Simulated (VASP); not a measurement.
These are PBE GGA with D3 dispersion (Becke-Johnson damping), VASP's PBE PAW potentials (set 64) (plane waves; VASP) values and carry that method's errors.

Input for VASP

**KPOINTS**
```
K-points
0
Gamma
8 8 8
0 0 0
```

### INCAR
```
! general
SYSTEM   =  Yb
PREC     =  Accurate
ENCUT    =  520   ! plane-wave cut-off (eV)
LREAL    =  .False.   ! projection in real space or not
LASPH    =  .True.

! electronic loop
EDIFF    =  1E-6   ! SCF stop (eV)
NELM     =  100   ! most electronic steps
ALGO     =  Normal   ! blocked Davidson
LMAXMIX  =  6

! smearing
ISMEAR   =  0   ! Gaussian
SIGMA    =  0.05   ! width (eV)

! functional
GGA      =  PE
IVDW     =  12

! ions
IBRION   =  2   ! conjugate gradients
NSW      =  60   ! most ionic steps
ISIF     =  3   ! ions, shape and volume
EDIFFG   =  -0.01

! output
LWAVE    =  .False.
LCHARG   =  .False.
```

POSCAR:
```
Yb
1
    0.0000000000     2.6422093029     2.6422093029
    2.6422093029     0.0000000000     2.6422093029
    2.6422093029     2.6422093029    -0.0000000000
Yb
1
Direct
  0.0000000000   0.0000000000   0.0000000000
```

POTCAR, in this order: Yb_2 (PBE.64 set). Program: vasp_std.

Output of the run:

**OUTCAR**
```
 ion  position               nearest neighbor table
   1  0.000  0.000  0.000-
  LATTYP: Found a face centered cubic cell.
 ALAT       =     5.2844186058
 Subroutine PRICEL returns:
 Original cell was already a primitive cell.
 Subroutine GETGRP returns: Found 48 space group operations
The static configuration has the point symmetry O_h .
The dynamic configuration has the point symmetry O_h .
 Subroutine INISYM returns: Found 48 space group operations
 Subroutine IBZKPT returns following result:
 Found     29 irreducible k-points:

 Following reciprocal coordinates:
            Coordinates               Weight
  0.000000  0.000000  0.000000      1.000000
  0.125000  0.000000  0.000000      8.000000
  0.250000  0.000000  0.000000      8.000000
  0.375000  0.000000  0.000000      8.000000
  0.500000  0.000000  0.000000      4.000000
  0.125000  0.125000  0.000000      6.000000
  0.250000  0.125000  0.000000     24.000000
  0.375000  0.125000  0.000000     24.000000
  0.500000  0.125000  0.000000     24.000000
 -0.375000  0.125000  0.000000     24.000000
 -0.250000  0.125000  0.000000     24.000000
 -0.125000  0.125000  0.000000     12.000000
  0.250000  0.250000  0.000000      6.000000
  0.375000  0.250000  0.000000     24.000000
  0.500000  0.250000  0.000000     24.000000
 -0.375000  0.250000  0.000000     24.000000
 -0.250000  0.250000  0.000000     12.000000
  0.375000  0.375000  0.000000      6.000000
  0.500000  0.375000  0.000000     24.000000
 -0.375000  0.375000  0.000000     12.000000
  0.500000  0.500000  0.000000      3.000000
  0.375000  0.250000  0.125000     24.000000
  0.500000  0.250000  0.125000     48.000000
 -0.375000  0.250000  0.125000     24.000000
  0.500000  0.375000  0.125000     24.000000
...
```

OSZICAR:
```
       N       E                     dE             d eps       ncg     rms          rms(c)
DAV:   1     0.316404848498E+01    0.31640E+01   -0.45247E+03   480   0.891E+02
DAV:   2    -0.142072190903E+01   -0.45848E+01   -0.45330E+01   552   0.522E+01
DAV:   3    -0.144915890609E+01   -0.28437E-01   -0.28313E-01   640   0.481E+00
DAV:   4    -0.144922510725E+01   -0.66201E-04   -0.66200E-04   632   0.190E-01
DAV:   5    -0.144922537843E+01   -0.27117E-06   -0.27118E-06   624   0.813E-03    0.829E+00
DAV:   6    -0.145803323073E+01   -0.88079E-02   -0.10159E-03   576   0.299E-01    0.496E+00
DAV:   7    -0.146310415868E+01   -0.50709E-02   -0.21823E-03   584   0.461E-01    0.483E-02
DAV:   8    -0.146309758682E+01    0.65719E-05   -0.43267E-05   512   0.662E-02    0.177E-02
DAV:   9    -0.146309804047E+01   -0.45365E-06   -0.57086E-06   640   0.240E-02
   1 F= -.17606931E+01 E0= -.17606164E+01  d E =-.176069E+01
```

OUTCAR:
```
------------------------ aborting loop because EDIFF is reached ----------------------------------------
 Edisp (eV)   -0.29760
  FORCE on cell =-STRESS in cart. coord.  units (eV):
  Direction    XX          YY          ZZ          XY          YZ          ZX
  --------------------------------------------------------------------------------------
  Total      -0.00309    -0.00309    -0.00309    -0.00000    -0.00000     0.00000
  in kB      -0.13399    -0.13399    -0.13399    -0.00000    -0.00000     0.00000
  external pressure =       -0.13 kB  Pullay stress =        0.00 kB
  volume of cell :       36.89
      direct lattice vectors                 reciprocal lattice vectors
     0.000000000  2.642209303  2.642209303    -0.189235576  0.189235576  0.189235576
     2.642209303  0.000000000  2.642209303     0.189235576 -0.189235576  0.189235576
     2.642209303  2.642209303  0.000000000     0.189235576  0.189235576 -0.189235576
 POSITION                                       TOTAL-FORCE (eV/Angst)
 -----------------------------------------------------------------------------------
      0.00000      0.00000      0.00000        -0.000000      0.000000      0.000000
 -----------------------------------------------------------------------------------
    total drift:                               -0.000000     -0.000000     -0.000000
  FREE ENERGIE OF THE ION-ELECTRON SYSTEM (eV)
  ---------------------------------------------------
  free  energy   TOTEN  =        -1.7606931173 eV

  energy  without entropy=       -1.7605397338  energy(sigma->0) =       -1.76061643

 reached required accuracy - stopping structural energy minimisation
```
(Selected blocks of OUTCAR.)

The 4f electrons are frozen in the core of the divalent Yb potential, so the 4f levels are missing from the bands. The 4f shell of divalent Yb is full and carries no moment.

The compound is Yb in the fcc structure. It was relaxed first, which changed the volume by -10 %. The start is the result of an earlier pass.
